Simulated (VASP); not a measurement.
Method: HSEsol screened hybrid, VASP's PBE PAW potentials (set 64) (plane waves; VASP 6.6.1).

Input for VASP

**INCAR**
```
PRECFOCK  =  Fast
SIGMA  =  0.05   # width (eV)
LASPH  =  T   # aspherical one-centre terms
AEXX  =  0.25
GGA  =  PS
HFSCREEN  =  0.2   # 1/Angstrom
ISYM  =  3
ENCUT  =  520
PREC  =  Accurate
LCHARG  =  F
LMAXMIX  =  4
SYSTEM  =  SrO
LREAL  =  F   # projection in real space or not
ALGO  =  Normal
EDIFF  =  1E-6   # SCF stop (eV)
LHFCALC  =  T
NELM  =  60
ISIF  =  2   # forces and stress, cell fixed
LWAVE  =  F
ISMEAR  =  0   # Gaussian
```

### POSCAR
```
SrO
1
    0.0000000000     2.6023952996     2.6023952996
    2.6023952996     0.0000000000     2.6023952996
    2.6023952996     2.6023952996     0.0000000000
Sr O
1 1
Direct
  0.0000000000   0.0000000000   0.0000000000
  0.5000000000   0.5000000000   0.5000000000
```

### KPOINTS_OPT
```
named points and PBE's band edges
8
Reciprocal
  0.000000   0.000000   0.000000 1 ! GAMMA
  0.500000   0.000000   0.500000 1 ! X
  0.500000   0.500000   0.500000 1 ! L
  0.500000   0.250000   0.750000 1 ! W
  0.375000   0.375000   0.750000 1 ! K
  0.625000   0.250000   0.625000 1 ! U
  0.026790   0.026790   0.053570 1 ! near an edge
  0.464290   0.000000   0.464290 1 ! near an edge
```

**KPOINTS**
```
Automatic mesh
0
Gamma
6 6 6
0 0 0
```

POTCAR, in this order: Sr_sv O (PBE.64 set). Program: vasp_std. Read from the step before: WAVECAR.

Output of the run:

OUTCAR:
```
 ion  position               nearest neighbor table
   1  0.000  0.000  0.000-   2 2.60   2 2.60   2 2.60   2 2.60   2 2.60   2 2.60
   2  0.500  0.500  0.500-   1 2.60   1 2.60   1 2.60   1 2.60   1 2.60   1 2.60
  LATTYP: Found a face centered cubic cell.
 ALAT       =     5.2047905992
 Subroutine PRICEL returns:
 Original cell was already a primitive cell.
 Subroutine GETGRP returns: Found 48 space group operations
The static configuration has the point symmetry O_h .
The dynamic configuration has the point symmetry O_h .
 Subroutine INISYM returns: Found 48 space group operations
 Subroutine IBZKPT returns following result:
 Found     16 irreducible k-points:

 Following reciprocal coordinates:
            Coordinates               Weight
  0.000000  0.000000  0.000000      1.000000
  0.166667  0.000000  0.000000      8.000000
  0.333333  0.000000  0.000000      8.000000
  0.500000  0.000000  0.000000      4.000000
  0.166667  0.166667  0.000000      6.000000
  0.333333  0.166667  0.000000     24.000000
  0.500000  0.166667  0.000000     24.000000
 -0.333333  0.166667  0.000000     24.000000
 -0.166667  0.166667  0.000000     12.000000
  0.333333  0.333333  0.000000      6.000000
  0.500000  0.333333  0.000000     24.000000
 -0.333333  0.333333  0.000000     12.000000
  0.500000  0.500000  0.000000      3.000000
  0.500000  0.333333  0.166667     24.000000
 -0.333333  0.333333  0.166667     24.000000
 -0.333333  0.500000  0.166667     12.000000
 Subroutine IBZKPT_HF returns following result:
   k-points           NKPTS =     16   k-points in BZ     NKDIM =    216   number of bands    NBANDS=     12
   number of dos      NEDOS =    301   number of ions     NIONS =      2
   total plane-waves  NPLWV =  21952
   dimension x,y,z NGX =    28 NGY =   28 NGZ =   28
   dimension x,y,z NGXF=    56 NGYF=   56 NGZF=   56
   ions per type =               1   1
   PREC   = accura    normal or accurate (medium, high low for compatibility)
...
```

**OSZICAR**
```
       N       E                     dE             d eps       ncg     rms          rms(c)
DAV:   1    -0.146444173925E+02   -0.14644E+02   -0.32593E-01   384   0.638E+00    0.198E+00
DAV:   2    -0.146464271985E+02   -0.20098E-02   -0.15553E-02   564   0.110E+00    0.115E+00
DAV:   3    -0.146447298580E+02    0.16973E-02   -0.11269E-03   440   0.412E-01    0.587E-01
DAV:   4    -0.146442447309E+02    0.48513E-03   -0.56182E-04   532   0.256E-01    0.308E-01
DAV:   5    -0.146441155907E+02    0.12914E-03   -0.18152E-04   600   0.136E-01    0.166E-01
DAV:   6    -0.146440810852E+02    0.34505E-04   -0.39189E-05   568   0.665E-02    0.914E-02
DAV:   7    -0.146440712987E+02    0.97866E-05   -0.85848E-06   548   0.324E-02    0.515E-02
DAV:   8    -0.146440686802E+02    0.26185E-05   -0.27852E-06   440   0.176E-02    0.293E-02
DAV:   9    -0.146440680529E+02    0.62727E-06   -0.72610E-07   232   0.987E-03
   1 F= -.14644068E+02 E0= -.14644068E+02  d E =-.120108E-11
       N       E                     dE             ncg
```

**OUTCAR**
```
------------------------ aborting loop because EDIFF is reached ----------------------------------------
  FORCE on cell =-STRESS in cart. coord.  units (eV):
  Direction    XX          YY          ZZ          XY          YZ          ZX
  --------------------------------------------------------------------------------------
  Total       -1.0365401     -1.0365401     -1.0365401      0.0000000      0.0000000      0.0000000
  in kB      -47.1136663    -47.1136663    -47.1136663      0.0000000      0.0000000      0.0000000
  external PRESSURE =     -47.1136663 kB  Pullay stress =       0.0000000 kB
  volume of cell :       35.25
      direct lattice vectors                 reciprocal lattice vectors
     0.000000000  2.602395300  2.602395300    -0.192130688  0.192130688  0.192130688
     2.602395300  0.000000000  2.602395300     0.192130688 -0.192130688  0.192130688
     2.602395300  2.602395300  0.000000000     0.192130688  0.192130688 -0.192130688
  FREE ENERGIE OF THE ION-ELECTRON SYSTEM (eV)
  ---------------------------------------------------
  free  energy   TOTEN  =       -14.6440680529 eV

  energy  without entropy=      -14.6440680529  energy(sigma->0) =      -14.64406805

  exchange ACFDT corr.  =         0.00000000  see jH, gK, PRB 81, 115126
```
(Selected blocks of OUTCAR.)

The compound is SrO in the rock salt structure. Its cell was relaxed with PBE first and held fixed here, so it isn't HSEsol's equilibrium cell: the negative pressure shows that HSEsol prefers a smaller one.
